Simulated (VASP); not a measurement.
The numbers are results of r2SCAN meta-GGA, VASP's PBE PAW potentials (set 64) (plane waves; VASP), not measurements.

The input files of a VASP run:

**INCAR**
```
SYSTEM=TiS2
PREC=Accurate; ENCUT=520; LREAL=.False.
LASPH=.True.
EDIFF=1E-6; NELM=100; ALGO=Normal
LMAXMIX=4; LMIXTAU=.True.
ISMEAR=0; SIGMA=0.05
METAGGA=R2SCAN
IBRION=2; NSW=60; ISIF=3
EDIFFG=-0.02
LWAVE=.False.; LCHARG=.False.
```

### KPOINTS
```
Automatic mesh
0
G
7 7 4
```

**POSCAR**
```
TiS2
1.0
  1.7092302276  -2.9604739706   0.0000000000
  1.7092302276   2.9604739706   0.0000000000
  0.0000000000   0.0000000000   5.9017824995
Ti S
1 2
direct
  0.0000000000   0.0000000000   0.0000000000
  0.3333330000   0.6666670000   0.2386591824
  0.6666670000   0.3333330000   0.7613408176
```

POTCAR, in this order: Ti_sv S (PBE.64 set). Program: vasp_std.

Task: What will the output report for the number of irreducible k-points (NKPTS), largest plane-wave count, number of space-group operations, FFT grid (NGX, NGY, NGZ)?

Result: 
```json
{
  "number of irreducible k-points (NKPTS)": "28",
  "largest_plane_wave_count": "1630",
  "number_of_space_group_operations": "12",
  "FFT grid (NGX, NGY, NGZ)": "28 × 28 × 48"
}
```

The compound is TiS2 in the 1T layered structure. This run relaxes it. Symmetry was kept, so distortions that lower it aren't found. The start is the result of an earlier pass.
